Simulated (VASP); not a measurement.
# Al(100), as cut: electronic structure, part 3 of 3

Wanted: what it costs to take an electron out of Al(100), held as cut.

VASP 6.6.1; PBE; plane waves and PAW (Al).

So far. Step 4 (The slab in a field, field 0.05): Energy at zero smearing: -32.71191 eV.

### 5. The slab in a field, field 0.1

The input, INCAR:

```
SYSTEM = Al
PREC = Normal
ENCUT = 300
EDIFF = 1E-06
NELM = 120
ISMEAR = -1
SIGMA = 0.1
LREAL = .FALSE.
ALGO = Fast
GGA = PE
NBANDS = 22
LORBIT = 11
LWAVE = .FALSE.
LCHARG = .FALSE.
KPAR = 4
LASPH = .TRUE.
IDIPOL = 3
LDIPOL = .TRUE.
DIPOL = 0.5 0.5 0.5
EFIELD = 0.1
LVHAR = .TRUE.
```

The input, POSCAR:

```
Al
1.0
    2.8637824638      0.0000000000      0.0000000000
    0.0000000000      2.8637824638      0.0000000000
    0.0000000000      0.0000000000     34.2000000000
Al
9
Direct
    0.0000000000      0.0000000000      0.2631578947
    0.5000000000      0.5000000000      0.3223684211
    0.0000000000      0.0000000000      0.3815789474
    0.5000000000      0.5000000000      0.4407894737
    0.0000000000      0.0000000000      0.5000000000
    0.5000000000      0.5000000000      0.5592105263
    0.0000000000      0.0000000000      0.6184210526
    0.5000000000      0.5000000000      0.6776315789
    0.0000000000      0.0000000000      0.7368421053
```

The input, KPOINTS:

```
Automatic mesh
0
Gamma
18 18 1
0 0 0
```

The projector-augmented-wave data sets are Al (PBE family, release 64).

Command:

```console
$ mpirun -np 4 vasp_std
```

What it wrote:

```text
[... set-up lines as in an earlier step ...]
 entering main loop
       N       E                     dE             d eps       ncg     rms          rms(c)
DAV:   1     0.451188845210E+02    0.45119E+02   -0.65253E+03  2420   0.581E+02
DAV:   2    -0.302972500899E+02   -0.75416E+02   -0.71207E+02  3282   0.120E+02
DAV:   3    -0.340922645017E+02   -0.37950E+01   -0.36534E+01  3346   0.255E+01
DAV:   4    -0.342381956034E+02   -0.14593E+00   -0.14308E+00  3922   0.573E+00
[...]
RMM:  25    -0.327757435457E+02   -0.26352E-05   -0.12301E-07  1436   0.204E-03    0.488E-04
RMM:  26    -0.327757450025E+02   -0.14568E-05   -0.71074E-08  1205   0.175E-03    0.193E-04
RMM:  27    -0.327757454674E+02   -0.46485E-06   -0.25772E-08  1008   0.153E-03
   1 F= -.32775745E+02 E0= -.32715225E+02  d E =-.121042E+00
```

The job ended after 40 s (4 MPI ranks of AMD EPYC 7R43, shared host; peak memory 0.77 GiB; 2.6 min of CPU time).

Parts of OUTCAR (step 5):

```text
  Total       -1.7414831     -1.7414831     -0.6216341      0.0000000      0.0000000      0.0000000
  in kB       -9.9477229     -9.9477229     -3.5509065      0.0000000      0.0000000      0.0000000
  external PRESSURE =      -7.8154508 kB  Pullay stress =       0.0000000 kB

 POSITION                                       TOTAL-FORCE (eV/Angst)
 -----------------------------------------------------------------------------------
      0.00000      0.00000      9.00000         0.000000      0.000000     -0.043354
      1.43189      1.43189     11.02500        -0.000000     -0.000000      0.054954
      0.00000      0.00000     13.05000        -0.000000     -0.000000      0.050579
      1.43189      1.43189     15.07500         0.000000     -0.000000      0.021795
      0.00000      0.00000     17.10000         0.000000      0.000000      0.000540
      1.43189      1.43189     19.12500        -0.000000      0.000000     -0.021525
      0.00000      0.00000     21.15000         0.000000      0.000000     -0.049760
      1.43189      1.43189     23.17500         0.000000      0.000000     -0.052948
      0.00000      0.00000     25.20000         0.000000      0.000000      0.039719
 -----------------------------------------------------------------------------------
    total drift:                               -0.000000     -0.000000      0.000005

  FREE ENERGIE OF THE ION-ELECTRON SYSTEM (eV)
  ---------------------------------------------------
  free  energy   TOTEN  =       -32.7757454674 eV

  energy  without entropy=      -32.6547036412  energy(sigma->0) =      -32.71522455

[... 2 parts as in an earlier step ...]

[... 1 further part left out ...]
[key lines of the parts left out:]
E-fermi :   2.2945
```

The planar average of the electrostatic potential oscillates, so the rows of the table below give means over windows of 2.05 Å about each position, cut where the curve ends. Its maxima inside the range that stand out by 2 % of the span (Å: eV): 0.5: 4.93, 10.0: -2.02, 12.1: -2.02, 14.0: -1.98, 16.1: -1.99, 18.1: -1.99, 20.2: -1.98, 22.1: -2.02, 24.2: -2.02, 28.0: 4.08. Its minima: 9.0: -15.1, 11.1: -15.3, 13.0: -15.2, 15.0: -15.3, 17.1: -15.3, 19.2: -15.3, 21.2: -15.2, 23.1: -15.3, 25.2: -15.1, 33.7: 3.55.

Zero at the Fermi level. Planar average of the electrostatic potential against height; means over each step:

```tsv
height (Å)	planar average of the electrostatic potential (eV)
1.02	4.81
3.07	4.67
5.12	4.46
7.17	3.09
9.22	-7.67
11.28	-7.90
13.32	-7.88
15.37	-7.90
17.42	-7.91
19.47	-7.91
21.52	-7.91
23.57	-7.93
25.62	-6.39
27.67	3.90
29.72	3.95
31.77	3.75
33.82	3.63
```

Energy at zero smearing: -32.71522 eV.

### 6. Side by side

Times are for 4 MPI ranks of AMD EPYC 7R43, shared host. Results by setting:

```tsv
no.	field	electronic cycles	time	memory (GiB)
1	-0.05	26	38 s	0.78
2	0.05	27	41 s	0.79
3	0.1	27	40 s	0.77
```

The planar average of the electrostatic potential (-0.05) oscillates, so the rows of the table below give means over windows of 2.05 Å about each position, cut where the curve ends. Its maxima inside the range that stand out by 2 % of the span (Å: eV): 10.0: -2.02, 12.1: -2.02, 14.0: -1.98, 16.1: -1.99, 18.1: -1.99, 20.2: -1.98, 22.1: -2.02, 24.2: -2.02. Its minima: 9.0: -15.1, 11.1: -15.3, 13.0: -15.2, 15.0: -15.3, 17.1: -15.3, 19.2: -15.3, 21.2: -15.2, 23.1: -15.3, 25.2: -15.1.

The runs together. Table of planar average of the electrostatic potential by height; means over each step:

```tsv
height (Å)	-0.05 (eV)	0.05 (eV)	0.1 (eV)
1.02	3.95	4.53	4.81
3.07	4.03	4.45	4.67
5.12	4.12	4.34	4.46
7.17	3.02	3.07	3.09
9.22	-7.67	-7.67	-7.67
11.28	-7.90	-7.90	-7.90
13.32	-7.88	-7.88	-7.88
15.37	-7.90	-7.90	-7.90
17.42	-7.91	-7.91	-7.91
19.47	-7.91	-7.91	-7.91
21.52	-7.91	-7.91	-7.91
23.57	-7.93	-7.93	-7.93
25.62	-6.39	-6.39	-6.39
27.67	4.04	3.94	3.90
29.72	4.38	4.10	3.95
31.77	4.49	3.99	3.75
33.82	4.55	3.93	3.63
```

### 7. Putting the energies together

This step: slab, PBE; plane waves and PAW (VASP 6.6.1).

Derived from the runs above.

Numbers from this step:

| Quantity | Value |
| --- | --- |
| polarisability per area of the slab or monolayer | 1.553 Å |

VASP counts both for electrons: a positive EFIELD is a field along -c, and a positive dipole, in electrons times A, points along -c. Field, by row:

```tsv
EFIELD (eV/Å)	dipole along z (e Å)	energy change (eV)
-0.05	-0.04423	-0.001105
0	0	0
0.05	0.04422	-0.001105
0.1	0.08846	-0.00442
```

The polarisability is the slope of the dipole against the field, as a volume for each unit of area.

### 8. Results

```yaml
work_function_of_the_clean_slab: 4.24 eV
polarisability_per_area_of_the_slab_or_monolayer: 1.55 Å
```

In words: The work function is 4.24 eV at both faces. No atom was relaxed. The cell in the plane was kept as given and was not relaxed here.

[Lines on the potential files, build, host, timing and source positions are cut from VASP's logs without a mark.]

[Logs are printed without paths, hosts, clocks, repeated set-up lines and the standing remarks that a program may print on its own settings, such as how far it seeks lower states.]

[Hosts, paths, dates, database ids (printed as entryN), source tags and the programs' standing remarks are cut or masked in the printed files.]

[Runs that stopped without an error message from VASP are left out.]

[In band tables of VASP the shares of atoms and orbitals are scaled to a sum of 1 inside the atoms' spheres.]
